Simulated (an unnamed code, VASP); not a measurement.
# GaI3: VASP beside the unnamed code, part 2 of 2

One calculation is typed for both programs; each brings its own data sets. How far apart do they land? The cell is generated by rule, not measured, and may not be a known phase. The cell is taken from a series of runs on this material, whose earlier steps may have relaxed, scaled, displaced or heated it; both programs get it as it stands.

VASP 6.6.1 and the unnamed code.

So far: Set-up; VASP: zone-centre phonons, PBEsol.

## (2) VASP: zone-centre phonons, PBEsol (continued)

Level of this step: PBEsol; plane waves and PAW (Ga_d, I); invented cell (VASP).

Numbers of over 12 decimals in the logs are rounded to 6 here.

From OUTCAR (step 2):

```text
ion  position               nearest neighbor table
   1  0.000  0.000  0.116-   3 2.49   2 2.80   4 2.80   4 2.80   2 2.80
   2  0.500  0.000  0.965-   1 2.80   1 2.80
   3  0.000  0.000  0.481-   1 2.49
   4  0.000  0.500  0.965-   1 2.80   1 2.80

  LATTYP: Found a simple tetragonal cell.
 ALAT       =     5.2074328942
 C/A-ratio  =     1.3132436065

 Subroutine GETGRP returns: Found  8 space group operations
 (whereof  8 operations were pure point group operations)

The static configuration has the point symmetry C_4v.

 Found     60 irreducible k-points:

   k-points           NKPTS =     60   k-points in BZ     NKDIM =     60   number of bands    NBANDS=     23

   dimension x,y,z NGX =    40 NGY =   40 NGZ =   50
   dimension x,y,z NGXF=    80 NGYF=   80 NGZF=  100

   ENCUT  =  500.0 eV  36.75 Ry    6.06 a.u.   9.49  9.49 12.47*2*pi/ulx,y,z

   NELECT =      34.0000    total number of electrons

 k-points in reciprocal lattice and weights: Automatic mesh
   0.00000000  0.00000000  0.00000000       0.003
   0.12500000  0.00000000  0.00000000       0.010
   0.25000000  0.00000000  0.00000000       0.010
   0.37500000  0.00000000  0.00000000       0.010
   0.50000000  0.00000000  0.00000000       0.005
   0.12500000  0.12500000  0.00000000       0.010
   0.25000000  0.12500000  0.00000000       0.021
   0.37500000  0.12500000  0.00000000       0.021
   0.50000000  0.12500000  0.00000000       0.010
[...]
0.50000000  0.37500000  0.50000000       0.010
   0.50000000  0.50000000  0.50000000       0.003

 average (electrostatic) potential at core
       1 -69.2632       2 -94.4612       3 -93.8844       4 -94.4612

  Total        0.0160280      0.0160280      0.0092518      0.0000000      0.0000000      0.0000000
  in kB        0.1384758      0.1384758      0.0799319      0.0000000      0.0000000      0.0000000
  external PRESSURE =       0.1189611 kB  Pullay stress =       0.0000000 kB

  energy-cutoff  :      500.00
  volume of cell :      185.45
      direct lattice vectors                 reciprocal lattice vectors
     5.207432894  0.000000000  0.000000000     0.192033200  0.000000000  0.000000000
     0.000000000  5.207432894  0.000000000     0.000000000  0.192033200  0.000000000
     0.000000000  0.000000000  6.838627954     0.000000000  0.000000000  0.146228163

 POSITION                                       TOTAL-FORCE (eV/Angst)
 -----------------------------------------------------------------------------------
      0.00000      0.00000      0.79368         0.000000      0.000000      0.001019
      2.60372      0.00000      6.59628         0.000000      0.000000     -0.001719
      0.00000      0.00000      3.28682         0.000000     -0.000000      0.002418
      0.00000      2.60372      6.59628         0.000000      0.000000     -0.001719
 -----------------------------------------------------------------------------------
    total drift:                               -0.000000     -0.000000     -0.000700

 Eigenvectors and eigenvalues of the dynamical matrix
 ----------------------------------------------------

   1 f  =    7.354077 THz    46.207026 2PiTHz  245.305591 cm-1    30.414003 meV
             X         Y         Z           dx          dy          dz
      0.000000  0.000000  0.793681    -0.000000   -0.000000    0.861177
      2.603716  0.000000  6.596284     0.000000   -0.000000   -0.069861
      0.000000  0.000000  3.286820    -0.000000    0.000000   -0.498611
      0.000000  2.603716  6.596284    -0.000000   -0.000000   -0.069861

   2 f  =    3.214831 THz    20.199378 2PiTHz  107.235215 cm-1    13.295466 meV
             X         Y         Z           dx          dy          dz
      0.000000  0.000000  0.793681    -0.095335    0.463785   -0.000000
      2.603716  0.000000  6.596284     0.159269    0.375796    0.000000
      0.000000  0.000000  3.286820    -0.010890    0.052979   -0.000000
      0.000000  2.603716  6.596284    -0.077248   -0.774812    0.000000

   3 f  =    3.214831 THz    20.199378 2PiTHz  107.235215 cm-1    13.295466 meV
             X         Y         Z           dx          dy          dz
      0.000000  0.000000  0.793681     0.463785    0.095335    0.000000
      2.603716  0.000000  6.596284    -0.774812    0.077248   -0.000000
      0.000000  0.000000  3.286820     0.052979    0.010890    0.000000
      0.000000  2.603716  6.596284     0.375796   -0.159269   -0.000000

   4 f  =    2.909531 THz    18.281123 2PiTHz   97.051509 cm-1    12.032848 meV
             X         Y         Z           dx          dy          dz
      0.000000  0.000000  0.793681     0.000000   -0.000000   -0.321179
      2.603716  0.000000  6.596284    -0.000000   -0.000000    0.462826
      0.000000  0.000000  3.286820     0.000000   -0.000000   -0.684418
      0.000000  2.603716  6.596284    -0.000000    0.000000    0.462826

   5 f  =    1.696128 THz    10.657084 2PiTHz   56.576728 cm-1     7.014617 meV
             X         Y         Z           dx          dy          dz
      0.000000  0.000000  0.793681    -0.000000   -0.000000    0.000000
      2.603716  0.000000  6.596284    -0.000000   -0.000000    0.707107
      0.000000  0.000000  3.286820     0.000000    0.000000    0.000000
      0.000000  2.603716  6.596284    -0.000000   -0.000000   -0.707107

   6 f  =    1.049941 THz     6.596971 2PiTHz   35.022246 cm-1     4.342203 meV
             X         Y         Z           dx          dy          dz
      0.000000  0.000000  0.793681    -0.453430    0.614992    0.000000
      2.603716  0.000000  6.596284    -0.145612   -0.298792    0.000000
      0.000000  0.000000  3.286820     0.277186   -0.375951    0.000000
      0.000000  2.603716  6.596284     0.220297    0.197495    0.000000

   7 f  =    1.049941 THz     6.596971 2PiTHz   35.022246 cm-1     4.342203 meV
             X         Y         Z           dx          dy          dz
      0.000000  0.000000  0.793681    -0.614992   -0.453430    0.000000
      2.603716  0.000000  6.596284    -0.197495    0.220297   -0.000000
      0.000000  0.000000  3.286820     0.375951    0.277186    0.000000
      0.000000  2.603716  6.596284     0.298792   -0.145612    0.000000

   8 f  =    0.844434 THz     5.305738 2PiTHz   28.167302 cm-1     3.492299 meV
             X         Y         Z           dx          dy          dz
      0.000000  0.000000  0.793681     0.032786   -0.158653    0.000000
      2.603716  0.000000  6.596284    -0.036344    0.655405    0.000000
      0.000000  0.000000  3.286820     0.142181   -0.688032    0.000000
      0.000000  2.603716  6.596284    -0.135439    0.175871    0.000000

   9 f  =    0.844434 THz     5.305738 2PiTHz   28.167302 cm-1     3.492299 meV
             X         Y         Z           dx          dy          dz
      0.000000  0.000000  0.793681    -0.158653   -0.032786    0.000000
      2.603716  0.000000  6.596284     0.175871    0.135439    0.000000
      0.000000  0.000000  3.286820    -0.688032   -0.142181    0.000000
      0.000000  2.603716  6.596284     0.655405    0.036344    0.000000

  10 f/i=    0.004892 THz     0.030734 2PiTHz    0.163163 cm-1     0.020230 meV
             X         Y         Z           dx          dy          dz
      0.000000  0.000000  0.793681     0.000000    0.000000    0.393977
      2.603716  0.000000  6.596284     0.000000    0.000000    0.530011
      0.000000  0.000000  3.286820     0.000000    0.000000    0.531938
      0.000000  2.603716  6.596284     0.000000    0.000000    0.530011

  11 f/i=    0.019315 THz     0.121359 2PiTHz    0.644275 cm-1     0.079880 meV
             X         Y         Z           dx          dy          dz
      0.000000  0.000000  0.793681     0.116157   -0.390209    0.000000
      2.603716  0.000000  6.596284     0.151465   -0.495340    0.000000
      0.000000  0.000000  3.286820     0.152392   -0.511934    0.000000
      0.000000  2.603716  6.596284     0.147452   -0.508822    0.000000

  12 f/i=    0.019315 THz     0.121359 2PiTHz    0.644275 cm-1     0.079880 meV
             X         Y         Z           dx          dy          dz
      0.000000  0.000000  0.793681     0.390209    0.116157   -0.000000
      2.603716  0.000000  6.596284     0.508822    0.147452   -0.000000
      0.000000  0.000000  3.286820     0.511934    0.152392   -0.000000
      0.000000  2.603716  6.596284     0.495340    0.151465   -0.000000

 ELASTIC MODULI CONTR FROM IONIC RELAXATION (kBar)
 Direction    XX          YY          ZZ          XY          YZ          ZX
 --------------------------------------------------------------------------------
 XX        -106.3796     44.0212    -32.5386      0.0000      0.0000      0.0000
 YY          44.0212   -106.3796    -32.5386      0.0000     -0.0000      0.0000
 ZZ         -32.5386    -32.5386   -531.3226      0.0000      0.0000      0.0000
 XY           0.0000      0.0000      0.0000      0.0000      0.0000      0.0000
 YZ           0.0000     -0.0000      0.0000      0.0000    -44.4898      0.0000
 ZX           0.0000      0.0000      0.0000      0.0000      0.0000    -42.3829
 --------------------------------------------------------------------------------
```

The PAW data sets were made with PBE, which is usual practice but a small mismatch for other functionals.

## (3) the unnamed code: zone-centre phonons, PBEsol

The unnamed code runs on its default PAW (the set named soft_2) files.

The same cell, functional, mesh and smearing now go to the unnamed code, which takes its cutoff from its data sets.

Input file input.yaml:

```yaml
crystal:
  lattice:
    - [5.2074328942, 0.0, 0.0]
    - [0.0, 5.2074328942, 0.0]
    - [0.0, 0.0, 6.8386279544]
  atoms:
    - { symbol: Ga, position: [0.0, 0.0, 0.1160584572] }
    - { symbol: I, position: [0.5, 0.0, 0.9645625408] }
    - { symbol: I, position: [0.0, 0.0, 0.4806256239] }
    - { symbol: I, position: [0.0, 0.5, 0.9645625408] }
kpoints:
  mp_grid: { grid: [8, 8, 6] }
hamiltonian:
  xc: pbesol
scf:
  occupations: { method: methfessel_paxton, width: 0.15 }
output:
  eigenvalues: true
phonons:
  method: dfpt
```

Started as:

```sh
$ dft run input.yaml --threads 4 --pin off --max-ram 7168MiB --backend cpu --events-out ev --progress --plain --runs-dir out
```

The log of the run:

```text
zone centre: on kpoints.mp_grid the ground state, and the responses unless they are solved on pairs of k-points, stand on 100 of the mesh's 384 k-points, reduced under 4 symmetry operations, with k and −k counted as one. Each operation leaves every solved displacement unchanged or reverses it
Engine: dft, aarch64-unknown-linux-gnu
Pseudopotentials: kind: paw
Pseudopotential: Ga, paw, valence charge 13, recommended cutoff 420 eV (normal), Ga.paw
Pseudopotential: I, paw, valence charge 17, recommended cutoff 420 eV (normal), I.paw
Functional definition: PBEsol
  exchange = pbesol_x
  correlation = pbesol_c
Crystal: 4 atoms, lattice volume = 185.446 Å³
Basis set: ecut = 420 eV, 3663 PW (Γ), exchange–correlation on 72×72×96 points (8 copies of the dense FFT grid, shifted against one another)
Bands: 39, of which v1, the nominal top of the filled ones, is band 32 counted from 1 (31 counted from 0)
Symmetry: 8 space group operations
k-points: 100 of 384 (irreducible under 4 space group operations, time reversal used)
Non-local potential: Ga, projectors of the file, l = 0: 2, l = 1: 2, l = 2: 3, l = 3: 1
Non-local potential: I, projectors of the file, l = 0: 2, l = 1: 2, l = 2: 2, l = 3: 2
PAW form: soft (Blöchl's): semilocal exchange-correlation on the pseudo side does not see the compensation charge
PAW frozen core: Ga, regenerated for the run's functional, and the local potential with it (the file was generated under x = pbe(κ = 0.804, μ = 0.219515), c = pbe(β = 0.066725))
PAW frozen core: I, regenerated for the run's functional, and the local potential with it (the file was generated under x = pbe(κ = 0.804, μ = 0.219515), c = pbe(β = 0.066725))
PAW one-centre angular grid: Ga, 590 points (default); XC on 64 Gauss nodes
PAW one-centre angular grid: I, 590 points (default); XC on 64 Gauss nodes
Initial density: superposition of atomic densities (neutral atoms: chi_scale 0, normalization atom), corrected by the library's trained network
Initial wavefunctions: pseudopotential atomic-orbital guess
Functional: x = pbesol(κ = 0.804, μ = 0.123457), c = pbesol(β = 0.046)
SCF iter   1: F=—  HF=-26041.029706 eV  |F-HF|=—  |Δ(HF+E_count)|=         —  Δρ=3.73e-3  dr2=5.92e-2  ethr=1.77e-3  ⟨swp⟩=8.3  Hψ=18064  notcnv=0  defer=6
preconditioner: auto → Resta (q_TF=auto, 2.285 Å⁻¹)  ε∞=2.6  [insulator: Δε(μ)=0.178 eV  Ē_g=12.759 eV  σ=0.150 eV  W_gap=0.74  n_scr=36 (ndim 8)  ℏωp=15.9 eV  f_vac=0.274  D(μ)=0.10/eV (n_scr^D=0)  ε∞_Penn≈2.6  vacuum switching on, ρ_ref=1.2e-2 e/Å³]
SCF iter   2: F=—  HF=-26041.012834 eV  |F-HF|=—  |Δ(HF+E_count)|=   1.69e-2  S|Δr|=    0.00e0  Δρ=1.59e-3  dr2=6.16e-3  ethr=9.25e-5  ⟨swp⟩=2.1  Hψ=5417  notcnv=0  defer=80
SCF iter   3: F=—  HF=-26041.012168 eV  |F-HF|=—  |Δ(HF+E_count)|=   6.66e-4  S|Δr|=    0.00e0  Δρ=4.27e-4  dr2=3.53e-4  ethr=9.62e-6  ⟨swp⟩=2.0  Hψ=5434  notcnv=0  defer=80
SCF iter   4: F=—  HF=-26041.012199 eV  |F-HF|=—  |Δ(HF+E_count)|=   3.09e-5  S|Δr|=    0.00e0  Δρ=2.00e-4  dr2=7.41e-5  ethr=5.51e-7  ⟨swp⟩=2.1  Hψ=6907  notcnv=0  defer=80
SCF iter   5: F=—  HF=-26041.012257 eV  |F-HF|=—  |Δ(HF+E_count)|=   5.84e-5  S|Δr|=    0.00e0  Δρ=5.77e-5  dr2=8.74e-6  ethr=1.16e-7  ⟨swp⟩=2.0  Hψ=5377  notcnv=0  defer=80
SCF iter   6: F=—  HF=-26041.012260 eV  |F-HF|=—  |Δ(HF+E_count)|=   3.11e-6  S|Δr|=    0.00e0  Δρ=2.00e-5  dr2=1.03e-6  ethr=1.37e-8  ⟨swp⟩=2.0  Hψ=5387  notcnv=0  defer=80
SCF iter   7: F=—  HF=-26041.012261 eV  |F-HF|=—  |Δ(HF+E_count)|=   1.43e-7  S|Δr|=    0.00e0  Δρ=7.64e-6  dr2=1.32e-7  ethr=1.62e-9  ⟨swp⟩=2.0  Hψ=5423  notcnv=0  defer=93
SCF iter   8: F=—  HF=-26041.012261 eV  |F-HF|=—  |Δ(HF+E_count)|=   2.01e-7  S|Δr|=    0.00e0  Δρ=2.19e-6  dr2=1.31e-8  ethr=2.06e-10  ⟨swp⟩=2.0  Hψ=5893  notcnv=0  defer=95
SCF iter   9: F=—  HF=-26041.012261 eV  |F-HF|=—  |Δ(HF+E_count)|=   2.26e-8  S|Δr|=    0.00e0  Δρ=5.31e-7  dr2=6.28e-10  ethr=2.05e-11  ⟨swp⟩=2.0  Hψ=4889  notcnv=0  defer=97
SCF iter  10: F=—  HF=-26041.012261 eV  |F-HF|=—  |Δ(HF+E_count)|=  7.89e-10  S|Δr|=    0.00e0  Δρ=9.80e-8  dr2=2.74e-11  ethr=1.00e-12  ⟨swp⟩=2.0  Hψ=4865  notcnv=0  defer=98
SCF iter  11: F=-26041.012261 eV  HF=-26041.012261 eV  |F-HF|=3.64e-12  |Δ(HF+E_count)|=  1.46e-11  S|Δr|=    0.00e0  Δρ=3.41e-8  dr2=3.69e-12  ethr=1.00e-12  ⟨swp⟩=13.7  Hψ=21059  notcnv=0
SCF 1 converged in 11 iterations: F = -26041.012261 eV  dr2 = 3.69e-12
  greatest PAW one-centre occupation: 0.999 electrons in one spin orbital (limit 2), on the I atom at site 2 (counted from 0), in its partial waves of l = 2
DFPT response loops at Γ: preconditioner auto → none (partly filled bands, converged f_vac=0.273); β = 0.50; Broyden in place of MSR1
SCF converged after 11 iterations
Stability not checked: this state was not tested for a lower state beside it, because cold or Methfessel-Paxton smearing, or corrected tetrahedra, fill the levels in a way that the test cannot read (fill_not_monotonic; see scf.lower_state_search)
Free energy (F): -26041.012261 eV
Harris-Foulkes:  -26041.012261 eV  (|F-HF|=3.64e-12)
Internal energy: -26041.012503 eV  (E = F + TS)
E sigma→0 (E₀):  -26041.012321 eV
Entropy (-TS):   0.000243 eV (0.061 meV/atom)
Fermi energy:    3.053973 eV
Step filling:    the computed levels leave a gap of 0.0117 eV = 0.1 smearing widths at the electron count; against every level under it full and every level over it empty, smearing changes F+E_penalty+E_count by -0.322 meV and its σ→0 estimate by -0.382 meV
--- Per-component energies (eV) ---
  E_band       = -1403.453456
  E_kinetic    = 681.473611
  E_local      = -10218.450201  (includes V_loc(G=0)·N_el)
  E_nonlocal   = 159.251597
  E_hartree    = 5037.932189
  E_xc         = -447.654197
  E_vxc        = -440.113437  (∫ρ·V_xc dr)
  E_paw        = -16158.728861  (= ΣΔE_a)
  E_vpaw       = -1661.479336  (= ΣTr[D̂ρ^β])
  E_aug_tail   = -0.000083  (compensation charges beyond the density's cutoff)
  E_ewald      = -5096.935962
  E_core_change = 2.099404  (= ΣΔE_core)
  E_smearing   = 0.000243  (= −TS)
  E_closure    = 0.000000  (closes the sum)
  Σ components = -26041.012261   (vs F -26041.012261, Δ=0.00e0)
--- Band table (eV; the first three rows and the last of 100) ---
  k-point 0: bands = [... 28 lower, 1.8444, 2.0312, 2.0312, 2.4337, 2.4337, 7.1295, 7.2140, 7.2140, ... 3 higher]
  k-point 1: bands = [... 28 lower, 1.9906, 1.9906, 2.0783, 2.4233, 2.4233, 7.3271, 7.3976, 7.3976, ... 3 higher]
  k-point 2: bands = [... 28 lower, 1.9070, 1.9070, 2.3933, 2.4084, 2.4084, 7.5483, 7.8219, 7.8219, ... 3 higher]
  k-point 99: bands = [... 28 lower, 2.3465, 2.3465, 2.4615, 3.3985, 4.2772, 6.7382, 6.7382, 7.7773, ... 3 higher]
--- Phonons (Γ-DFPT): 7 representative perturbations + reference, on 100 of 384 k-points (Σ response iterations 22) ---
  k mesh reduced under 4 symmetry operations, with k and −k counted as one. Each operation leaves every solved displacement unchanged or reverses it
  ASR residual: 1.431e-4 → 0.000e0 eV/Å²; symmetrization residual: 9.742e-6 eV/Å²
  ASR residual per site (eV/Å²): 2.04e-5 1.05e-4 1.43e-4 1.05e-4
  Γ frequencies (cm⁻¹): 0.00 0.00 0.00 28.21 28.21 36.32 36.32 56.23 97.10 107.07 107.07 245.66
  non-analytic LO–TO correction: not included (Born effective charges unavailable; polar crystals: no LO–TO splitting at Γ)
```

The job ended after 4 min (4 threads of Arm Neoverse V2, shared host).

The column dr2 measures how far the density is from self-consistency, as an energy; F and HF (Harris–Foulkes) agree once it is small.

## (4) Comparison

Known differences besides the potentials themselves: the data sets hold 64 valence electrons in the unnamed code (on its default PAW (the set named soft_2) files) and 34 in VASP; the cutoff is 420 eV in the unnamed code and 500 eV in VASP; the unnamed code makes its cores anew for this functional, VASP keeps those of its PBE data sets. Total energies have different zeros and are not compared.

The two programs side by side:

```csv
quantity,unnamed code,VASP,difference
optical mode 1 to 2 (cm⁻¹),28.2,28.2,0.0
optical mode 3 to 4 (cm⁻¹),36.3,35.0,+1.3
optical mode 5 (cm⁻¹),56.2,56.6,-0.61 %
optical mode 6 (cm⁻¹),97.1,97.1,+0.05 %
optical mode 7 to 8 (cm⁻¹),107.1,107.2,-0.15 %
optical mode 9 (cm⁻¹),245.7,245.3,+0.14 %
```

Modes are paired by rising frequency, not by their patterns, so a pair may set unlike modes beside each other; they are those without the splitting of longitudinal modes.

## (5) Outcome

| Item | Value |
| --- | --- |
| r.m.s. difference of the optical zone-centre modes, each program's sorted by frequency (zone-centre phonons, PBEsol) | 0.64 cm⁻¹ |
| difference in optical mode 5 (zone-centre phonons, PBEsol) | -0.6 % |

What this shows: The r.m.s. difference of the optical zone-centre modes, each program's sorted by frequency is 0.64 cm⁻¹ (zone-centre phonons, PBEsol). The data sets hold unlike numbers of valence electrons (64 in the unnamed code and 34 in VASP), so part of the differences may come from the potentials. Among the rows given in per cent, the largest difference of the zone-centre phonons, PBEsol pair is in optical mode 5, -0.6 %. Such differences can come from data sets, numerical settings and the points named under the comparisons, not from the functional's error against experiment.

[Lines on the potential files, build, host, timing and source positions are cut from VASP's logs without a mark.]

[Logs are printed without paths, hosts, clocks, repeated set-up lines and the standing remarks that a program may print on its own settings, such as how far it seeks lower states.]

[Hosts, paths, dates, database ids (printed as entryN), source tags and the programs' standing remarks are cut or masked in the printed files.]

[VASP runs that did not converge can be left out without a line of their own.]
